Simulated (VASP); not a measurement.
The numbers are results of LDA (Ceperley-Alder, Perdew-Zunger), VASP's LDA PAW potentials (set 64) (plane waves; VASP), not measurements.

VASP input:

File POSCAR:
```
P
1
    1.7129435357     0.9889686131     2.9294569359
   -1.7129435357     0.9889686131     2.9294569359
    0.0000000000    -1.9779372262     2.9294569359
P
2
Direct
  0.2329911504   0.2329911504   0.2329911504
  0.7670088496   0.7670088496   0.7670088496
```

### INCAR
```
ALGO=Normal
EDIFF=1E-7
ENCUT=400
ICHARG=11
ISMEAR=0
LASPH=.TRUE.
LCHARG=.FALSE.
LORBIT=11
LREAL=.FALSE.
LWAVE=.FALSE.
NELM=100
PREC=Accurate
SIGMA=0.05
SYSTEM=P
```

KPOINTS:
```
k-points along high-symmetry lines
12
Line-mode
Reciprocal
  0.000000   0.000000   0.000000 ! GAMMA
  0.500000   0.500000   0.500000 ! T

  0.500000   0.500000   0.500000 ! T
  0.765767   0.234233   0.500000 ! H_2

  0.500000  -0.234233   0.234233 ! H_0
  0.500000   0.000000   0.000000 ! L

  0.500000   0.000000   0.000000 ! L
  0.000000   0.000000   0.000000 ! GAMMA

  0.000000   0.000000   0.000000 ! GAMMA
  0.367117  -0.367117   0.000000 ! S_0

  0.632883   0.000000   0.367117 ! S_2
  0.500000   0.000000   0.500000 ! F

  0.500000   0.000000   0.500000 ! F
  0.000000   0.000000   0.000000 ! GAMMA
```

POTCAR, in this order: P (LDA.64 set). Program: vasp_std. Read from the step before: CHGCAR.

What VASP printed:

File OUTCAR:
```
 ion  position               nearest neighbor table
   1  0.233  0.233  0.233-   2 2.30   2 2.30   2 2.30   2 2.65   2 2.65   2 2.65
   2  0.767  0.767  0.767-   1 2.30   1 2.30   1 2.30   1 2.65   1 2.65   1 2.65
  LATTYP: Found a trigonal (rhomboedric) cell.
 ALAT       =     3.5346785446
 COS(alpha) =     0.5303045479
 Subroutine PRICEL returns:
 Original cell was already a primitive cell.
 Subroutine GETGRP returns: Found 12 space group operations
The static configuration has the point symmetry D_3d.
The dynamic configuration has the point symmetry D_3d.
 Subroutine INISYM returns: Found 12 space group operations
   k-points           NKPTS =     84   k-points in BZ     NKDIM =     84   number of bands    NBANDS=      9
   number of dos      NEDOS =    301   number of ions     NIONS =      2
   total plane-waves  NPLWV =  13824
   dimension x,y,z NGX =    24 NGY =   24 NGZ =   24
   dimension x,y,z NGXF=    48 NGYF=   48 NGZF=   48
   ions per type =               2
   PREC   = accura    normal or accurate (medium, high low for compatibility)
   ISTART =      0    job   : 0-new  1-cont  2-samecut
   ICHARG =     11    charge: 1-file 2-atom 10-const
   ISPIN  =      1    spin polarized calculation?
   LNONCOLLINEAR =      F non collinear calculations
   LSORBIT =      F    spin-orbit coupling
   INIWAV =      1    electr: 0-lowe 1-rand  2-diag
   ENCUT  =  400.0 eV  29.40 Ry    5.42 a.u.   5.76  5.76  5.76*2*pi/ulx,y,z
   NELM   =    100;   NELMIN=  2; NELMDL= -5     # of ELM steps
   EDIFF  = 0.1E-06   stopping-criterion for ELM
   LREAL  =      F    real-space projection
   NLSPLINE    = F    spline interpolate recip. space projectors
   LMAXMIX     =    2 max onsite mixed and CHGCAR
   VOSKOWN=      0    Vosko Wilk Nusair interpolation
   EDIFFG = 0.1E-05   stopping-criterion for IOM
   NSW    =      0    number of steps for IOM
   NBLOCK =      1;   KBLOCK =      1    inner block; outer block
   IBRION =     -1    ionic relax: 0-MD 1-quasi-New 2-CG
   NFREE  =      0    steps in history (QN), initial steepest desc. (CG)
   ISIF   =      2    stress and relaxation
   ISYM   =      2    0-nonsym 1-usesym 2-fastsym
   TEIN   =    0.0    initial temperature
   TEBEG  =    0.0;   TEEND  =   0.0 temperature during run
   SMASS  =  -3.00    Nose mass-parameter (am)
   PSTRESS=    0.0 pullay stress
   NELECT =      10.0000    total number of electrons
   EFERMI =   0.00;   METHOD = LEGACY
   ISMEAR =     0;   SIGMA  =   0.05  broadening in eV -4-tet -1-fermi 0-gaus
   IALGO  =     38    algorithm
   LDIAG  =      T    sub-space diagonalisation (order eigenvalues)
   IMIX   =      4    mixing-type and parameters
     AMIX     =   0.40;   BMIX     =  1.00
     AMIX_MAG =   1.60;   BMIX_MAG =  1.00
     AMIN     =   0.10
   GGA     = CA    functional components
   VOSKOWN =     0    Vosko Wilk Nusair interpolation
   LHFCALC =     F    Hartree Fock is set to
   LHFONE  =     F    Hartree Fock one center treatment
   AEXX    =    0.0000 exact exchange contribution
   IVDW    =     0    specifies the selected vdW correction
   LEPSILON=     F    determine dielectric tensor
   LRPA    =     F    only Hartree local field effects (RPA)
  energy-cutoff  :      400.00
  volume of cell :       29.78
      direct lattice vectors                 reciprocal lattice vectors
     1.712943536  0.988968613  2.929456936     0.291895202  0.168525739  0.113786733
    -1.712943536  0.988968613  2.929456936    -0.291895202  0.168525739  0.113786733
     0.000000000 -1.977937226  2.929456936     0.000000000 -0.337051479  0.113786733
 k-point     1 :   0.0000 0.0000 0.0000  plane waves:     549
 k-point     2 :   0.0455 0.0455 0.0455  plane waves:     540
 k-point     3 :   0.0909 0.0909 0.0909  plane waves:     540
 k-point     4 :   0.1364 0.1364 0.1364  plane waves:     540
 k-point     5 :   0.1818 0.1818 0.1818  plane waves:     546
 k-point     6 :   0.2273 0.2273 0.2273  plane waves:     547
 k-point     7 :   0.2727 0.2727 0.2727  plane waves:     559
 k-point     8 :   0.3182 0.3182 0.3182  plane waves:     562
 k-point     9 :   0.3636 0.3636 0.3636  plane waves:     550
...
```

### OSZICAR
```
       N       E                     dE             d eps       ncg     rms          rms(c)
DAV:   1     0.210120249843E+02    0.21012E+02   -0.42096E+03  1520   0.782E+02
DAV:   2    -0.769967646168E+01   -0.28712E+02   -0.27696E+02  2398   0.115E+02
DAV:   3    -0.847552120014E+01   -0.77584E+00   -0.77081E+00  1897   0.206E+01
DAV:   4    -0.847979169054E+01   -0.42705E-02   -0.42684E-02  2321   0.166E+00
DAV:   5    -0.847980705068E+01   -0.15360E-04   -0.15358E-04  1960   0.734E-02
DAV:   6    -0.847980723077E+01   -0.18009E-06   -0.17962E-06  2216   0.641E-03
DAV:   7    -0.847980723269E+01   -0.19198E-08   -0.22764E-08  1998   0.581E-04
   1 F= -.84798072E+01 E0= -.84795673E+01  d E =-.479841E-03
```

### OUTCAR
```
 val. band max:        9.4487880693   @ k =   0.5483   0.4517   0.5000

 cond. band min:       9.5271047868   @ k =   0.1364   0.0000   0.1364



 k-point     1 :       0.0000    0.0000    0.0000
  band No.  band energies     occupation
      1      -7.0897      2.00000
      2       7.0040      2.00000
      3       7.0382      2.00000
      4       7.0382      2.00000
      5       7.3432      2.00000
      6      11.9356      0.00000
      7      13.0347      0.00000
      8      13.0347      0.00000
      9      15.2661      0.00000

 k-point     2 :       0.0455    0.0455    0.0455
  band No.  band energies     occupation
      1      -7.0586      2.00000
      2       6.2044      2.00000
      3       7.0335      2.00000
      4       7.0335      2.00000
      5       8.0689      2.00000
      6      11.9548      0.00000
      7      12.9318      0.00000
      8      12.9318      0.00000
      9      15.1351      0.00000

 k-point     3 :       0.0909    0.0909    0.0909
  band No.  band energies     occupation
      1      -6.9655      2.00000
      2       5.2217      2.00000
      3       7.0212      2.00000
      4       7.0212      2.00000
      5       8.8162      2.00000
      6      12.0231      0.00000
      7      12.6180      0.00000
      8      12.6180      0.00000
      9      15.0504      0.00000

 k-point     4 :       0.1364    0.1364    0.1364
  band No.  band energies     occupation
      1      -6.8110      2.00000
      2       4.2242      2.00000
      3       7.0060      2.00000
      4       7.0060      2.00000
      5       9.3872      1.99703
      6      12.1444      0.00000
      7      12.1444      0.00000
      8      12.1573      0.00000
      9      15.1975      0.00000

 k-point     5 :       0.1818    0.1818    0.1818
  band No.  band energies     occupation
      1      -6.5965      2.00000
      2       3.2356      2.00000
      3       6.9945      2.00000
      4       6.9945      2.00000
...
```

The density is held fixed in this step, so its total energy and stress have no physical meaning. The phosphorus here is a metal: band 5 is filled at Γ and empty further along the line to T. The printed "val. band max" and "cond. band min" are only the highest filled and lowest empty levels among the sampled k-points, and their difference is no band gap.

The structure comes from a computed database's P entry (R-3m); how it stands against other phases isn't given here. It was relaxed first, which changed the volume by -8 %.
